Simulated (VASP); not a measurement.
Calculation: PBE GGA, VASP's PBE PAW potentials (set 64) (plane waves; VASP).

VASP ran on this input.

### KPOINTS
```
Automatic
0
gamma
1 1 1
```

INCAR:
```
SYSTEM = Ba atom
PREC = Normal
ENCUT = 520
EDIFF = 1E-6
NELM = 200
ALGO = All
LREAL = .FALSE.
LASPH = .TRUE.
ISMEAR = 0
SIGMA = 0.01
GGA = PE
LMAXMIX = 4
ISPIN = 2
MAGMOM = 0
LORBIT = 10
LWAVE = .FALSE.
LCHARG = .FALSE.
ISYM = 0
NUPDOWN = 0
```

### POSCAR
```
Ba atom
1
   12.0000000000     0.0000000000     0.0000000000
    0.0000000000    12.5000000000     0.0000000000
    0.0000000000     0.0000000000    13.0000000000
Ba
1
Direct
  0.0000000000   0.0000000000   0.0000000000
```

POTCAR, in this order: Ba_sv (PBE.64 set). Program: vasp_gam. Read from the step before: WAVECAR.

Output

OSZICAR:
```
       N       E                     dE             d eps       ncg     rms           ort
SDA:   1    -0.424187676888E-01   -0.42419E-01    0.00000E+00     9   0.437E-07   0.000E+00
CGA:   2    -0.424187894492E-01   -0.21760E-07   -0.23103E-07     9   0.534E-08  -0.590E-08
   1 F= -.42418789E-01 E0= -.42418789E-01  d E =-.247471E-21  mag=    -0.0000
```

OUTCAR:
```
------------------------ aborting loop because EDIFF is reached ----------------------------------------
  FORCE on cell =-STRESS in cart. coord.  units (eV):
  Direction    XX          YY          ZZ          XY          YZ          ZX
  --------------------------------------------------------------------------------------
  Total       -0.0646924     -0.0432238     -0.0276410     -0.0000051      0.0000021      0.0000035
  in kB       -0.0531532     -0.0355140     -0.0227106     -0.0000042      0.0000018      0.0000029
  external PRESSURE =      -0.0371259 kB  Pullay stress =       0.0000000 kB
  volume of cell :     1950.00
      direct lattice vectors                 reciprocal lattice vectors
    12.000000000  0.000000000  0.000000000     0.083333333  0.000000000  0.000000000
     0.000000000 12.500000000  0.000000000     0.000000000  0.080000000  0.000000000
     0.000000000  0.000000000 13.000000000     0.000000000  0.000000000  0.076923077
 POSITION                                       TOTAL-FORCE (eV/Angst)
 -----------------------------------------------------------------------------------
      0.00000      0.00000      0.00000         0.000115      0.000076      0.000001
 -----------------------------------------------------------------------------------
    total drift:                                0.000115      0.000076      0.000001
  FREE ENERGIE OF THE ION-ELECTRON SYSTEM (eV)
  ---------------------------------------------------
  free  energy   TOTEN  =        -0.0424187894 eV

  energy  without entropy=       -0.0424187894  energy(sigma->0) =       -0.04241879

 total charge

# of ion       s       p       d       tot
------------------------------------------
    1        2.169   5.562   0.000   7.730

 magnetization (x)

# of ion       s       p       d       tot
------------------------------------------
    1       -0.000  -0.000  -0.000  -0.000
```
(Selected blocks of OUTCAR.)

The atom is in its closed-shell 6s² singlet, the ground state of barium.

The cell is a free atom in a box.
